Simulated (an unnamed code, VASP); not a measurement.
# BP: VASP beside the unnamed code

Wanted: the spread between two codes on one cell, functional and k mesh. The structure shown is the end of the unnamed-code relaxation below.

Calculated with the unnamed code; plane waves, with VASP 6.6.1 beside it; LDA.

### 1. The structure

The cell holds 2 atoms: 1 B and 1 P. Its edges and angles: a = 3.179 Å, b = 3.179 Å, c = 23.800 Å, α = 90.0°, β = 90.0°, γ = 120.0°. Vacuum lies along c.

### 2. The unnamed code: relaxation, LDA

The unnamed code runs on its PAW soft_1 files.

This run makes the geometry at which the two programs are then compared.

input.yaml reads:

```yaml
crystal:
  lattice:
    - [3.1791878035, 0.0, 0.0]
    - [-1.5895939017, 2.7532574012, 0.0]
    - [0.0, 0.0, 23.8]
  atoms:
    - { symbol: B, position: [0.3333333333, 0.6666666667, 0.4201680672] }
    - { symbol: P, position: [0.6666666667, 0.3333333333, 0.4201680672] }
  periodic: [true, true, false]
kpoints:
  mp_grid: { grid: [12, 12, 1] }
hamiltonian:
  xc: lda
  pseudopotentials: { kind: paw, paw: { folder: soft_1 }, xc_functional: pbe }
scf:
  occupations: { method: fixed }
output:
  forces: true
  stress: true
  eigenvalues: true
  write_density: true
  write_potential: true
  elf: true
  volumetric_format: npy
relax:
  adjacent_minimum: "off"
  f_tol: 0.001
  max_steps: 60
  cell: { stress_2d_tol: 0.002 }
```

On the command line:

```console
dft run input.yaml --threads 4 --pin off --max-ram 16384MiB --backend cpu --events-out ev --progress --plain --runs-dir out
```

Numbers of over 12 decimals in the logs are rounded to 6 here.

The program printed:

```text
Engine: dft, aarch64-unknown-linux-gnu
Pseudopotentials: kind: paw
Pseudopotential: B, paw, valence charge 3, recommended cutoff 420 eV (normal), soft_1/B.paw
Pseudopotential: P, paw, valence charge 5, recommended cutoff 420 eV (normal), soft_1/P.paw
Functional definition: SPW92
  exchange = slater_x
  correlation = pw_c
Crystal: 2 atoms, lattice volume = 208.324 Å³
Basis set: ecut = 420 eV, 4075 PW (Γ)
Bands: 8, of which v1, the nominal top of the filled ones, is band 4 counted from 1 (3 counted from 0)
Symmetry: 12 space group operations
Space group: P-6m2 (ITA 187), of the structure as read, at distance tolerance 5.9e-5 Å
k-points: 19 of 144 (time reversal used)
Non-local potential: B, projectors of the file, l = 0: 2, l = 1: 2, l = 2: 1
Non-local potential: P, projectors of the file, l = 0: 2, l = 1: 2, l = 2: 1
PAW form: soft (Blöchl's): semilocal exchange-correlation on the pseudo side does not see the compensation charge
PAW frozen core: B, regenerated for the run's functional, and the local potential with it (the file was generated under x = pbe(κ = 0.804, μ = 0.219515), c = pbe(β = 0.066725))
PAW frozen core: P, regenerated for the run's functional, and the local potential with it (the file was generated under x = pbe(κ = 0.804, μ = 0.219515), c = pbe(β = 0.066725))
PAW one-centre angular grid: B, 110 points (default); XC on 64 Gauss nodes
PAW one-centre angular grid: P, 110 points (default); XC on 64 Gauss nodes
Initial density: superposition of atomic densities (neutral atoms: chi_scale 0, normalization atom)
Initial wavefunctions: pseudopotential atomic-orbital guess
Functional: x = slater, c = lda
SCF iter   1: F=—  HF=-876.565311 eV  |F-HF|=—  |Δ(HF+E_count)|=         —  Δρ=3.30e-2  dr2=2.80e0  ethr=3.10e-3  ⟨swp⟩=8.1  Hψ=1436  notcnv=0  defer=34
preconditioner: auto → none  [insulator: Δε(μ)=0.059 eV  Ē_g=12.122 eV  n_scr=12 (ndim 8)  ℏωp=7.3 eV  f_vac=0.770  ε∞_Penn≈1.4]
SCF iter   2: F=—  HF=-875.692341 eV  |F-HF|=—  |Δ(HF+E_count)|=   8.73e-1  Δρ=1.31e-2  dr2=3.38e-1  ethr=3.10e-3  ⟨swp⟩=5.0  Hψ=578  notcnv=0  defer=36
SCF iter   3: F=—  HF=-875.595015 eV  |F-HF|=—  |Δ(HF+E_count)|=   9.73e-2  Δρ=4.96e-3  dr2=3.01e-2  ethr=3.10e-3  ⟨swp⟩=2.4  Hψ=356  notcnv=0  defer=37
SCF iter   4: F=—  HF=-875.587674 eV  |F-HF|=—  |Δ(HF+E_count)|=   7.34e-3  Δρ=2.11e-3  dr2=5.74e-3  ethr=3.76e-4  ⟨swp⟩=2.6  Hψ=268  notcnv=0  defer=37
SCF iter   5: F=—  HF=-875.586403 eV  |F-HF|=—  |Δ(HF+E_count)|=   1.27e-3  Δρ=2.77e-4  dr2=7.75e-5  ethr=7.17e-5  ⟨swp⟩=2.6  Hψ=273  notcnv=0  defer=37
SCF iter   6: F=—  HF=-875.586360 eV  |F-HF|=—  |Δ(HF+E_count)|=   4.34e-5  Δρ=9.13e-5  dr2=1.66e-5  ethr=9.69e-7  ⟨swp⟩=3.5  Hψ=324  notcnv=0  defer=37
SCF iter   7: F=—  HF=-875.586354 eV  |F-HF|=—  |Δ(HF+E_count)|=   5.72e-6  Δρ=1.10e-5  dr2=3.08e-7  ethr=2.07e-7  ⟨swp⟩=2.8  Hψ=255  notcnv=0  defer=37
iter 8 did not close the SCF: its close was put off until two iterations running show no level that it waits for move by more than its bar (scf_convergence_deferred on its scf_iter line)
SCF iter   8: F=-875.586354 eV  HF=-875.586354 eV  |F-HF|=7.21e-10  |Δ(HF+E_count)|=   1.38e-7  Δρ=8.53e-7  dr2=1.43e-9  ethr=1.25e-9  ⟨swp⟩=23.9  Hψ=2228  notcnv=0
iter 9 did not close the SCF: its close was put off until two iterations running show no level that it waits for move by more than its bar (scf_convergence_deferred on its scf_iter line)
SCF iter   9: F=-875.586354 eV  HF=-875.586354 eV  |F-HF|=1.92e-10  |Δ(HF+E_count)|=  3.77e-10  Δρ=3.17e-7  dr2=2.54e-10  ethr=1.79e-11  ⟨swp⟩=7.8  Hψ=920  notcnv=0
SCF iter  10: F=-875.586354 eV  HF=-875.586354 eV  |F-HF|=3.52e-12  |Δ(HF+E_count)|=  8.79e-11  Δρ=4.78e-8  dr2=4.92e-12  ethr=3.17e-12  ⟨swp⟩=6.6  Hψ=904  notcnv=0
SCF 1 converged in 10 iterations: F = -875.586354 eV  dr2 = 4.92e-12
  greatest PAW one-centre occupation: 0.766 electrons in one spin orbital (limit 2), on the P atom at site 1 (counted from 0), in its partial waves of l = 0
relax step   1: F+E_penalty+E_count = -875.58635391 eV  Δ(F+E_penalty+E_count) = +0.000e0 eV  max|allowed force component| = 1.665e-16 eV/Å  Δτ_max = 0.0000 Å  P = -0.007 N/m  Ω = 208.324 Å³  fix = [c, alpha, beta]  reactions: c -0.000 N/m  (10 SCF iters, dr2 threshold 1.00e-7 eV, accepted)
[...]
relax step   2: F+E_penalty+E_count = -875.58635446 eV  Δ(F+E_penalty+E_count) = -5.501e-7 eV  max|allowed force component| = 7.401e-17 eV/Å  Δτ_max = 0.0000 Å  P = -0.004 N/m  Ω = 208.317 Å³  energy of the carried Pulay correction = +4.552e-7 eV  fix = [c, alpha, beta]  reactions: c -0.000 N/m  (4 SCF iters, dr2 threshold 1.19e-10 eV, accepted)
[...]
relax step   3: F+E_penalty+E_count = -875.58635503 eV  Δ(F+E_penalty+E_count) = -5.705e-7 eV  max|allowed force component| = 7.401e-17 eV/Å  Δτ_max = 0.0000 Å  P = +0.000 N/m  Ω = 208.310 Å³  energy of the carried Pulay correction = +9.873e-7 eV  fix = [c, alpha, beta]  reactions: c +0.000 N/m  (4 SCF iters, dr2 threshold 3.46e-11 eV, accepted)
[...]
relax step   4: F+E_penalty+E_count = -875.58635503 eV  Δ(F+E_penalty+E_count) = -1.137e-12 eV  max|allowed force component| = 6.476e-17 eV/Å  Δτ_max = 0.0000 Å  P = +0.000 N/m  Ω = 208.310 Å³  fix = [c, alpha, beta]  reactions: c +0.000 N/m  stress off target by 1.67e-5 N/m on what of the cell is left free  SCF on the basis re-selected at this cell (its energy is not comparable with the rows above)  (8 SCF iters)
basis re-selected at this cell: Δ(F+E_penalty+E_count) = -1.137e-12 eV, ΔP = -0.000 N/m vs the last step (what re-selecting the basis moved, of the pressure what is left beyond the Pulay correction that the steps carried, after the strain that the cell walked since its last selection, with what the two solves' SCF thresholds leave and, on support functions, any second-order correction that the steps lacked; it is no  [...]
WARN: The output density's exchange-correlation potential varies sharply where the density is thin. Do not read a vacuum level from v_tot or v_xc, or from such a field of the output density. On a cell that repeats whose density bears no net charge and no dipole along the vacuum's axis use v_es (v_loc + v_h of the components); under efield.dipole_correction with no amplitude use v_es + v_field, which holds any externa [...]
SCF converged after 8 iterations
Free energy (F): -875.586355 eV
Harris-Foulkes:  -875.586355 eV  (|F-HF|=2.27e-12)
Internal energy: -875.586355 eV  (E = F + TS)
E sigma→0 (E₀):  -875.586355 eV
Fermi energy:    -5.265230 eV
--- Per-component energies (eV) ---
  E_band       = -90.798525
  E_kinetic    = 118.880287
  E_local      = -3598.870510  (includes V_loc(G=0)·N_el)
  E_nonlocal   = 42.641978
  E_hartree    = 1728.503342
  E_xc         = -104.304772
  E_vxc        = -99.030655  (∫ρ·V_xc dr)
  E_paw        = -601.564255  (= ΣΔE_a)
  E_vpaw       = -11.426319  (= ΣTr[D̂ρ^β])
  E_aug_tail   = 0.000008  (compensation charges beyond the density's cutoff)
  E_ewald      = 1538.964381
  E_core_change = 0.163186  (= ΣΔE_core)
  E_smearing   = -0.000000  (= −TS)
  E_closure    = -0.000000  (closes the sum)
  Σ components = -875.586355   (vs F -875.586355, Δ=0.00e0)
--- Forces (eV/Å), atoms counted from 1 ---
  atom   1  B     -0.00000000    -0.00000000     0.00000000
  atom   2  P     -0.00000000    -0.00000000     0.00000000
  max |Σ_I F_I| component: 1.85e-16 eV/Å
--- 2D stress c σ (N/m, compression-positive) ---
        0.000017      -0.000000       0.000000
       -0.000000       0.000017       0.000000
        0.000000       0.000000       0.000000
  P = ½ c Tr σ = 0.0000 N/m
--- Band table (eV; the first three rows and the last of 19) ---
  k-point 0: bands = ["-19.0633", "-9.5857", "-6.9316", "-6.9316", "-1.5764 (-1.5764°)", "-0.5875", "-0.5875", "-0.2532"]
  k-point 1: bands = ["-18.9560", "-9.4679", "-7.4601", "-7.1418", "-1.4554 (-1.4554°)", "-0.7722 (-0.7722°)", "-0.1496", "-0.1190"]
  k-point 2: bands = ["-18.6366", "-9.1172", "-8.7187", "-7.6264", "-1.2991 (-1.2991°)", "-0.9565 (-0.9566°)", "0.2801", "0.9507"]
  k-point 18: bands = ["-15.5588", "-13.1432", "-11.7205", "-5.2652", "-4.4611", "0.9167", "2.0581", "3.0831"]
  ° read free of the cell's end (the report's vacuum.weakly_bound_levels)
--- Relaxed structure (3 steps of the walk, 3 accepted, 1 SCFs on fresh bases) ---
  F+E_penalty+E_count = -875.58635503 eV   max|allowed force component| = 6.476e-17 eV/Å   (the final SCF, on the basis selected at the relaxed cell)
  cell:  # Å, volume = 208.3095 Å³
    - [3.179075, -2.8866431331479794e-11, 0.0]
    - [-1.589538, 2.753160, 0.0]
    - [0.0, 0.0, 23.8]
  atoms:
    - { symbol: B, position: [0.333333, 0.666667, 0.420168] }
    - { symbol: P, position: [0.666667, 0.333333, 0.420168] }
```

The job ended after 5.2 s (4 threads of Arm Neoverse V1, shared host; peak memory 0.43 GiB).

### 3. VASP: single point, LDA, pair 1

The same cell, functional (in two slightly different forms) and mesh now go to VASP, with its own data sets.

Lines of VASP's logs that name or quote its potential files are left out.

INCAR reads:

```
SYSTEM = BP
PREC = Accurate
ENCUT = 420
EDIFF = 1E-06
NELM = 120
ISMEAR = 0
SIGMA = 0.01
LREAL = .FALSE.
ALGO = Normal
GGA = CA
NBANDS = 10
LORBIT = 11
LWAVE = .FALSE.
LCHARG = .FALSE.
ISIF = 2
LDIPOL = .TRUE.
IDIPOL = 3
DIPOL = 0.5 0.5 0.42
LVHAR = .TRUE.
LASPH = .TRUE.
GGA_COMPAT = .FALSE.
EFERMI = MIDGAP
NELMDL = -8
KPAR = 2
```

POSCAR reads:

```
BP
1.0
    3.1790750675      0.0000000000      0.0000000000
   -1.5895375337      2.7531597690      0.0000000000
    0.0000000000      0.0000000000     23.8000000000
B P
1 1
Direct
    0.3333333333      0.6666666667      0.4201680672
    0.6666666667      0.3333333333      0.4201680672
```

KPOINTS reads:

```
Automatic mesh
0
Gamma
12 12 1
0 0 0
```

The projector-augmented-wave data sets are B and P (LDA family, release 64).

On the command line:

```console
mpirun -np 2 vasp_std
```

The program printed:

```text
[banner, memory and clock lines left out]
running    2 mpi-ranks, on    1 nodes
 distrk:  each k-point on    1 cores,    2 groups
 distr:  one band on    1 cores,    1 groups

 POSCAR found type information on POSCAR B P
 POSCAR found :  2 types and       2 ions
 LDA part: xc-table for (Slater(with rela. corr.)+CA(PZ))
 , standard interpolation
 POSCAR, INCAR and KPOINTS ok, starting setup
 FFT: planning ... GRIDC
 FFT: planning ... GRID_SOFT
 FFT: planning ... GRID
 WAVECAR not read
 entering main loop
       N       E                     dE             d eps       ncg     rms          rms(c)
DAV:   1     0.473334175884E+02    0.47333E+02   -0.22881E+03   380   0.437E+02
DAV:   2    -0.964734658298E+01   -0.56981E+02   -0.49161E+02   556   0.904E+01
DAV:   3    -0.143643003131E+02   -0.47170E+01   -0.47099E+01   520   0.369E+01
DAV:   4    -0.144377455280E+02   -0.73445E-01   -0.73434E-01   624   0.513E+00
DAV:   5    -0.144380333058E+02   -0.28778E-03   -0.28776E-03   572   0.296E-01
DAV:   6    -0.144380375638E+02   -0.42580E-05   -0.42579E-05   630   0.293E-02
DAV:   7    -0.144380375742E+02   -0.10409E-07   -0.10416E-07   604   0.149E-03
DAV:   8    -0.144380375745E+02   -0.25034E-09   -0.19291E-09   640   0.138E-04    0.762E+00
DAV:   9    -0.135550366512E+02    0.88300E+00   -0.30529E+00   468   0.680E+00    0.393E+00
DAV:  10    -0.133731027180E+02    0.18193E+00   -0.36050E-01   558   0.310E+00    0.132E+00
DAV:  11    -0.133524061935E+02    0.20697E-01   -0.70091E-02   516   0.126E+00    0.327E-01
DAV:  12    -0.133510367054E+02    0.13695E-02   -0.22638E-03   516   0.271E-01    0.127E-01
DAV:  13    -0.133507617158E+02    0.27499E-03   -0.80852E-04   512   0.154E-01    0.609E-02
DAV:  14    -0.133508126683E+02   -0.50952E-04   -0.92056E-04   462   0.115E-01    0.298E-02
DAV:  15    -0.133509623169E+02   -0.14965E-03   -0.11801E-04   534   0.423E-02    0.233E-02
DAV:  16    -0.133514696875E+02   -0.50737E-03   -0.23149E-04   458   0.471E-02    0.969E-03
DAV:  17    -0.133517794306E+02   -0.30974E-03   -0.18955E-05   494   0.161E-02    0.114E-02
DAV:  18    -0.133521583629E+02   -0.37893E-03   -0.43724E-05   472   0.185E-02    0.436E-03
DAV:  19    -0.133522419100E+02   -0.83547E-04   -0.66876E-06   556   0.983E-03    0.265E-03
DAV:  20    -0.133522891437E+02   -0.47234E-04   -0.33838E-06   518   0.570E-03    0.319E-03
DAV:  21    -0.133522936516E+02   -0.45079E-05   -0.17577E-07   572   0.163E-03    0.674E-04
DAV:  22    -0.133522995078E+02   -0.58562E-05   -0.13865E-07   452   0.120E-03    0.636E-04
DAV:  23    -0.133522999002E+02   -0.39238E-06   -0.29601E-09   552   0.255E-04
   1 F= -.13352300E+02 E0= -.13352300E+02  d E =0.000000E+00
```

[end of part 1 of 2]

[Lines on the potential files, build, host, timing and source positions are cut from VASP's logs without a mark.]

[Logs are printed without paths, hosts, clocks, repeated set-up lines and the standing remarks that a program may print on its own settings, such as how far it seeks lower states.]

[Hosts, paths, dates, database ids (printed as entryN), source tags and the programs' standing remarks are cut or masked in the printed files.]

[VASP runs that did not converge can be left out without a line of their own.]
